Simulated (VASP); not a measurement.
# TiS2 in VASP: a series of runs

The runs below take TiS2 through single point, with PBEsol.

Everything below comes from runs of VASP 6.6.1. Logs are shortened: lines on timing, memory, paths and dates and some standing lists are left out, and cuts for length are marked.

## 1. The slab as given

The cell holds a slab with vacuum, 12 atoms: a = 6.820 Å, b = 6.820 Å, c = 15.900 Å, α = 90.00°, β = 90.00°, γ = 120.00°.

The cell was built by a generator and needn't be a form met in nature.

## 2. Single point, PBEsol

The input, INCAR:

```
SYSTEM = TiS2
PREC     = Accurate       ! precision mode
ENCUT    = 520            ! plane-wave cutoff, eV
EDIFF    = 1E-6           ! SCF threshold, eV
ISMEAR   = -1             ! smearing method
SIGMA    = 0.1            ! smearing width, eV
LREAL    = .FALSE.        ! projectors in reciprocal space
LASPH    = .TRUE.         ! aspherical terms in the spheres
NELM     = 60             ! most SCF steps
ALGO     = Fast           ! electronic algorithm
ISIF     = 2              ! what is computed and relaxed
LWAVE    = .FALSE.        ! write WAVECAR
LCHARG   = .FALSE.        ! write CHGCAR
GGA      = PS             ! functional
NBANDS   = 60             ! bands
```

The input, KPOINTS:

```
regular mesh
0
G
  2 2 1
  0 0 0
```

The input, POSCAR:

```
TiS2
1.0
    6.8200000000      0.0000000000      0.0000000000
   -3.4100000000      5.9062930000      0.0000000000
    0.0000000000      0.0000000000     15.9000000000
Ti S
4 8
Direct
   -0.0198473654     -0.0355891589      0.1635597484
    0.0393890555      0.4567839760      0.1425534591
    0.4704684967      0.0300865534      0.1534905660
    0.5346645123      0.5321442739      0.1512515723
    0.3175906456      0.1657384759      0.2500251572
    0.1782838649      0.3017290202      0.0560188679
    0.3197025280      0.6486132672      0.2398176101
    0.1663174429      0.8095263814      0.0694213836
    0.8274363905      0.1801806988      0.2429056604
    0.6643694448      0.3275658692      0.0574213836
    0.7761843518      0.6875886449      0.2588993711
    0.7146610000      0.8320785982      0.0593710692
```

Potentials or basis: VASP PAW PBE potentials, release 64 (Ti_sv, S).

Launch:

```bash
$ cat potpaw_PBE.64/Ti_sv/POTCAR potpaw_PBE.64/S/POTCAR > POTCAR
$ mpirun -np 1 vasp_std > vasp.out
```

OUTCAR:

```text
SYSTEM = TiS2
   PREC = Accurate
   ENCUT = 520
   EDIFF = 1E-6
   ISMEAR = -1
   LREAL = .FALSE.
   LASPH = .TRUE.
   NELM = 60
   ISIF = 2
   GGA = PS

 ion  position               nearest neighbor table
   1  0.980  0.964  0.164-  11 2.27  12 2.28   5 2.43   8 2.51   9 2.52   6 2.63
   2  0.039  0.457  0.143-   6 2.22   7 2.29   9 2.34   8 2.41  10 2.63
   3  0.470  0.030  0.153-   8 2.29   5 2.29  10 2.35   9 2.55   7 2.65
   4  0.535  0.532  0.151-  11 2.24  12 2.31   7 2.43  10 2.49   6 2.62   5 2.68
   5  0.318  0.166  0.250-   3 2.29   1 2.43   4 2.68
   6  0.178  0.302  0.056-   2 2.22   4 2.62   1 2.63
   7  0.320  0.649  0.240-   2 2.29   4 2.43   3 2.65
   8  0.166  0.810  0.069-   3 2.29   2 2.41   1 2.51
   9  0.827  0.180  0.243-   2 2.34   1 2.52   3 2.55
  10  0.664  0.328  0.057-   3 2.35   4 2.49   2 2.63
  11  0.776  0.688  0.259-   4 2.24   1 2.27
  12  0.715  0.832  0.059-   1 2.28   4 2.31

  LATTYP: Found a hexagonal cell.
 ALAT       =     6.8200000000
 C/A-ratio  =     2.3313782991

  Lattice vectors:

 A1 = (   6.8200000000,   0.0000000000,   0.0000000000)
 A2 = (  -3.4100000000,   5.9062930000,   0.0000000000)
 A3 = (   0.0000000000,   0.0000000000,  15.9000000000)

Analysis of symmetry for initial positions (statically):
=====================================================================
 Subroutine PRICEL returns:
 Original cell was already a primitive cell.

 Routine SETGRP: Setting up the symmetry group for a
 hexagonal supercell.

 Subroutine GETGRP returns: Found  1 space group operations
 (whereof  1 operations were pure point group operations)
 out of a pool of 24 trial point group operations.

The static configuration has the point symmetry C_1 .

Analysis of symmetry for dynamics (positions and initial velocities):
=====================================================================
 Subroutine PRICEL returns:
 Original cell was already a primitive cell.

 Routine SETGRP: Setting up the symmetry group for a
 hexagonal supercell.

 Subroutine GETGRP returns: Found  1 space group operations
 (whereof  1 operations were pure point group operations)
 out of a pool of 24 trial point group operations.

The dynamic configuration has the point symmetry C_1 .

 Subroutine INISYM returns: Found  1 space group operations
 (whereof  1 operations are pure point group operations),
 and found     1 'primitive' translations

----------------------------------------------------------------------------------------

                                     Primitive cell

  volume of cell :     640.4666

  direct lattice vectors                    reciprocal lattice vectors
     6.820000000  0.000000000  0.000000000     0.146627566  0.084655468  0.000000000
    -3.410000000  5.906293000  0.000000000     0.000000000  0.169310937  0.000000000
     0.000000000  0.000000000 15.900000000     0.000000000  0.000000000  0.062893082

  length of vectors
     6.820000000  6.819999780 15.900000000     0.169310931  0.169310937  0.062893082

  position of ions in fractional coordinates (direct lattice)
     0.980152635  0.964410841  0.163559748
     0.039389056  0.456783976  0.142553459
     0.470468497  0.030086553  0.153490566
     0.534664512  0.532144274  0.151251572
     0.317590646  0.165738476  0.250025157
     0.178283865  0.301729020  0.056018868
     0.319702528  0.648613267  0.239817610
     0.166317443  0.809526381  0.069421384
     0.827436390  0.180180699  0.242905660
     0.664369445  0.327565869  0.057421384
     0.776184352  0.687588645  0.258899371
     0.714661000  0.832078598  0.059371069

  ion indices of the primitive-cell ions
   primitive index   ion index
                 1           1
                 2           2
                 3           3
                 4           4
                 5           5
                 6           6
                 7           7
                 8           8
                 9           9
                10          10
                11          11
                12          12

----------------------------------------------------------------------------------------

 KPOINTS: regular mesh

Automatic generation of k-mesh.
 Grid dimensions read from file:
 generate k-points for:    2    2    1

 Generating k-lattice:

  Cartesian coordinates                     Fractional coordinates (reciprocal lattice)
     0.073313783  0.042327734  0.000000000     0.500000000  0.000000000  0.000000000
     0.000000000  0.084655468  0.000000000     0.000000000  0.500000000  0.000000000
     0.000000000  0.000000000  0.062893082     0.000000000  0.000000000  1.000000000

  Length of vectors
     0.084655466  0.084655468  0.062893082

  Shift w.r.t. Gamma in fractional coordinates (k-lattice)
     0.000000000  0.000000000  0.000000000

 Subroutine IBZKPT returns following result:
 ===========================================

 Found      4 irreducible k-points:

 Following reciprocal coordinates:
            Coordinates               Weight
  0.000000  0.000000  0.000000      1.000000
  0.500000  0.000000  0.000000      1.000000
  0.000000  0.500000  0.000000      1.000000
  0.500000  0.500000  0.000000      1.000000
   k-points           NKPTS =      4   k-points in BZ     NKDIM =      4   number of bands    NBANDS=     60
   number of dos      NEDOS =    301   number of ions     NIONS =     12
   total plane-waves  NPLWV = 349920
   dimension x,y,z NGX =    54 NGY =   54 NGZ =  120
   dimension x,y,z NGXF=   108 NGYF=  108 NGZF=  240
   ions per type =               4   8
   NGX,Y,Z   is equivalent  to a cutoff of  13.16, 13.16, 12.55 a.u.
   NGXF,Y,Z  is equivalent  to a cutoff of  26.33, 26.33, 25.09 a.u.
 SYSTEM =  TiS2
   PREC   = accura    normal or accurate (medium, high low for compatibility)
   ISTART =      0    job   : 0-new  1-cont  2-samecut
   ICHARG =      2    charge: 1-file 2-atom 10-const
   ISPIN  =      1    spin polarized calculation?
   LNONCOLLINEAR =      F non collinear calculations
   LSORBIT =      F    spin-orbit coupling
   LASPH  =      T    aspherical Exc in radial PAW
   ENCUT  =  520.0 eV  38.22 Ry    6.18 a.u.  12.68 12.68 29.56*2*pi/ulx,y,z
   NELM   =     60;   NELMIN=  2; NELMDL= -5     # of ELM steps
   EDIFF  = 0.1E-05   stopping-criterion for ELM
   LREAL  =      F    real-space projection
   EDIFFG = 0.1E-04   stopping-criterion for IOM
   NSW    =      0    number of steps for IOM
   IBRION =     -1    ionic relax: 0-MD 1-quasi-New 2-CG
   NFREE  =      0    steps in history (QN), initial steepest desc. (CG)
   ISIF   =      2    stress and relaxation
   ISYM   =      2    0-nonsym 1-usesym 2-fastsym
   POTIM  = 0.5000    time-step for ionic-motion
   TEBEG  =    0.0;   TEEND  =   0.0 temperature during run
   PSTRESS=    0.0 pullay stress
   NELECT =      96.0000    total number of electrons
   NUPDOWN=      -1.0000    fix difference up-down
   EMIN   =  10.00;   EMAX   =-10.00  energy-range for DOS
   EFERMI =   0.00;   METHOD = LEGACY
   ISMEAR =    -1;   SIGMA  =   0.10  broadening in eV -4-tet -1-fermi 0-gaus
   EFERMI_NEDOS =   21; number of points for ismear=-14 and -15
   IALGO  =     68    algorithm
   IMIX   =      4    mixing-type and parameters
     AMIX     =   0.40;   BMIX     =  1.00
     AMIX_MAG =   1.60;   BMIX_MAG =  1.00
  volume/ion in A,a.u.               =      53.37       360.17
  Fermi-wavevector in a.u.,A,eV,Ry     =   0.869627  1.643357 10.289424  0.756251
  Thomas-Fermi vector in A             =   1.988476
   LORBIT       =      0    0 simple, 1 ext, 2 COOP (PROOUT), +10 PAW based schemes
   GGA     = PS    functional components
   LHFCALC =     F    Hartree Fock is set to
   AEXX    =    0.0000 exact exchange contribution
   IVDW    =     0    specifies the selected vdW correction
   LEPSILON=     F    determine dielectric tensor
   LRPA    =     F    only Hartree local field effects (RPA)
 non-spin polarized calculation
 RMM-DIIS sequential band-by-band and
  energy-cutoff  :      520.00
  volume of cell :      640.47
 maximum number of plane-waves:     17255
 NGX is ok and might be reduce to    54
   NGX = 25   NGY = 25   NGZ = 59

 number of electron      95.9999997 magnetization

 Free energy of the ion-electron system (eV)
  ---------------------------------------------------
  ext. energy  EPLUGINS =         0.00000000
  ---------------------------------------------------
  free energy    TOTEN  =       -82.85263709 eV

  energy without entropy =      -82.83976240  energy(sigma->0) =      -82.84619974

 E-fermi :  -2.0029     XC(G=0):  -4.2989

 val. band max:       -2.4231114198   @ k =   0.0000   0.0000   0.0000
 cond. band min:      -1.6046059648   @ k =   0.0000   0.0000   0.0000
 fundamental gap:      0.8185054550
 Fermi energy:        -2.0028903869

 k-point     1 :       0.0000    0.0000    0.0000
  band No.  band energies     occupation
      1     -59.0449      2.00000
      2     -59.0056      2.00000
      3     -58.9811      2.00000
      4     -58.6994      2.00000
      5     -35.4892      2.00000
      6     -35.4636      2.00000
[... 52 lines left out ...]
     59       0.7513      0.00000
     60       1.0195      0.00000

 k-point     2 :       0.5000    0.0000    0.0000
  band No.  band energies     occupation
      1     -59.0443      2.00000
      2     -59.0064      2.00000
      3     -58.9809      2.00000
      4     -58.6994      2.00000
      5     -35.4632      2.00000
      6     -35.4546      2.00000
[... 52 lines left out ...]
     59       0.5052      0.00000
     60       0.8511      0.00000

 k-point     3 :       0.0000    0.5000    0.0000
  band No.  band energies     occupation
      1     -59.0444      2.00000
      2     -59.0061      2.00000
      3     -58.9811      2.00000
      4     -58.6994      2.00000
      5     -35.4704      2.00000
      6     -35.4539      2.00000
[... 52 lines left out ...]
     59       0.4325      0.00000
     60       0.6380      0.00000

 k-point     4 :       0.5000    0.5000    0.0000
  band No.  band energies     occupation
      1     -59.0447      2.00000
      2     -59.0054      2.00000
      3     -58.9815      2.00000
      4     -58.6994      2.00000
      5     -35.4795      2.00000
      6     -35.4570      2.00000
[... 52 lines left out ...]
     59       0.3813      0.00000
     60       0.7618      0.00000

------------------------ aborting loop because EDIFF is reached ----------------------------------------

  FORCE on cell =-STRESS in cart. coord.  units (eV):
  Direction    XX          YY          ZZ          XY          YZ          ZX
  --------------------------------------------------------------------------------------
  -------------------------------------------------------------------------------------
  Total       -0.9795175     -1.7619056     -5.7380931      1.0739200     -0.0057971      4.5394736
  in kB       -2.4503398     -4.4075449    -14.3542889      2.6864949     -0.0145020     11.3558486
  external PRESSURE =      -7.0707245 kB  Pullay stress =       0.0000000 kB

 VOLUME and BASIS-vectors are now :
 -----------------------------------------------------------------------------
  energy-cutoff  :      520.00
  volume of cell :      640.47
      direct lattice vectors                 reciprocal lattice vectors
     6.820000000  0.000000000  0.000000000     0.146627566  0.084655468  0.000000000
    -3.410000000  5.906293000  0.000000000     0.000000000  0.169310937  0.000000000
     0.000000000  0.000000000 15.900000000     0.000000000  0.000000000  0.062893082

 POSITION                                       TOTAL-FORCE (eV/Angst)
 -----------------------------------------------------------------------------------
      3.39600      5.69609      2.60060        -0.088689      0.912378      0.177802
     -1.28900      2.69790      2.26660        -1.073669      0.181123     -0.026359
      3.10600      0.17770      2.44050         1.055099     -0.115198      0.614529
      1.83180      3.14300      2.40490        -0.696514     -0.967921     -0.433985
      1.60080      0.97890      3.97540         0.725806     -0.096273     -0.824865
      0.18700      1.78210      0.89070        -0.091565      0.325797      0.688217
     -0.03140      3.83090      3.81310         0.069914      0.410586     -0.428913
     -1.62620      4.78130      1.10380        -0.343696      0.247264     -0.093409
      5.02870      1.06420      3.86220         0.204485     -0.365042     -0.701767
      3.41400      1.93470      0.91300         0.101761     -0.102451      1.006852
      2.94890      4.06110      4.11650         0.820074     -0.005492     -0.099955
      2.03660      4.91450      0.94400        -0.683008     -0.424771      0.121854
 -----------------------------------------------------------------------------------
    total drift:                                0.000466     -0.000467      0.000018

  FREE ENERGIE OF THE ION-ELECTRON SYSTEM (eV)
  ---------------------------------------------------
  free  energy   TOTEN  =       -82.8526370882 eV

  energy  without entropy=      -82.8397623968  energy(sigma->0) =      -82.84619974
```

It took 15 min on 1 thread of Intel Xeon Platinum 8488C (Sapphire Rapids), shared host; peak memory 0.74 GiB.

Results:

* Free energy: -82.8526 eV
* Largest force: 1.269 eV/Å
* Band gap on the k mesh: 0.82 eV, direct

Forces in eV/Å, atoms in the order of the input:
```
Ti  -0.089  0.912  0.178
Ti  -1.074  0.181 -0.026
Ti   1.055 -0.115  0.615
Ti  -0.697 -0.968 -0.434
S    0.726 -0.096 -0.825
S   -0.092  0.326  0.688
S    0.070  0.411 -0.429
S   -0.344  0.247 -0.093
S    0.204 -0.365 -0.702
S    0.102 -0.102  1.007
S    0.820 -0.005 -0.100
S   -0.683 -0.425  0.122
```

Caveat: the k mesh is coarse (spacing up to 0.53 Å⁻¹), so the values aren't converged; the PAW data sets were made with another functional, which shifts forces and pressure a little.

## 3. Single point, PBEsol

The input, INCAR:

```
SYSTEM = TiS2
PREC = Accurate ; ENCUT = 520
EDIFF = 1E-7 ; ISMEAR = -1
SIGMA = 0.1 ; LREAL = .False.
LASPH = .True. ; NELM = 80
ALGO = Fast ; ISIF = 2
LWAVE = .False. ; LCHARG = .False.
GGA = PS ; NBANDS = 60
```

The input, KPOINTS:

```
Automatic mesh
0
Gamma
  2 2 1
  0 0 0
```

The input, POSCAR:

```
TiS2
1.0
    6.8200000000      0.0000000000      0.0000000000
   -3.4100000000      5.9062930000      0.0000000000
    0.0000000000      0.0000000000     15.9000000000
Ti S
4 8
Direct
   -0.0082413354      0.0129014934      0.1768679245
    0.0226461655      0.4743245890      0.1464905660
    0.4931688360     -0.0107004512      0.1471949686
    0.5173780604      0.4935244493      0.1441320755
    0.3448896239      0.1467587199      0.2416226415
    0.1606410448      0.3226897142      0.0578490566
    0.3203685220      0.6134643168      0.2389748428
    0.1603396222      0.8341103294      0.0664213836
    0.8217045992      0.1853446824      0.2491509434
    0.6507766764      0.3127850244      0.0603081761
    0.8048272984      0.6566047434      0.2503584906
    0.6897395656      0.8249336767      0.0705157233
```

Potentials or basis: VASP PAW PBE potentials, release 64 (Ti_sv, S).

Launch:

```bash
$ cat potpaw_PBE.64/Ti_sv/POTCAR potpaw_PBE.64/S/POTCAR > POTCAR
$ mpirun -np 1 vasp_std > vasp.out
```

Run time: 9.3 min. Hardware: 1 thread of Intel Xeon 6975P-C (Granite Rapids), shared host; peak memory 0.73 GiB.

It converged, with:

```yaml
Free_energy: -83.0985 eV
Largest_force: 1.925 eV/Å
Band_gap_on_the_k_mesh: 0.54 eV, direct
```

Forces on the atoms (eV/Å):
```
Ti   0.555 -1.763 -0.540
Ti  -0.693  1.291  0.148
Ti  -0.824 -0.252 -0.074
Ti  -0.399  0.360  1.086
S   -0.055 -0.007  0.205
S    0.204 -0.444  0.246
S   -0.408  0.941 -0.111
S    0.269 -0.282  0.713
S    0.431 -0.494 -0.475
S    0.685 -0.283 -0.164
S    0.250  0.421 -0.829
S   -0.017  0.512 -0.205
```

Levels at points of the mesh, in eV from the valence-band top:
| k point | band 45 | band 46 | band 47 | band 48 | band 49 | band 50 | band 51 | band 52 |
| --- | --- | --- | --- | --- | --- | --- | --- | --- |
| (0.00, 0.00, 0.00) | -0.96 | -0.87 | -0.13 | 0.00 | 0.54 | 0.65 | 0.94 | 1.00 |
| (0.50, 0.00, 0.00) | -1.02 | -0.84 | -0.63 | -0.49 | 0.73 | 0.85 | 1.44 | 1.49 |
| (0.00, 0.50, 0.00) | -0.93 | -0.87 | -0.71 | -0.58 | 0.88 | 1.03 | 1.24 | 1.49 |
| (0.50, 0.50, 0.00) | -0.91 | -0.83 | -0.68 | -0.54 | 0.73 | 0.83 | 1.15 | 1.35 |

Caveat: the k mesh is coarse (spacing up to 0.53 Å⁻¹), so the values aren't converged; the PAW data sets were made with another functional, which shifts forces and pressure a little.

[end of part 1 of 2]
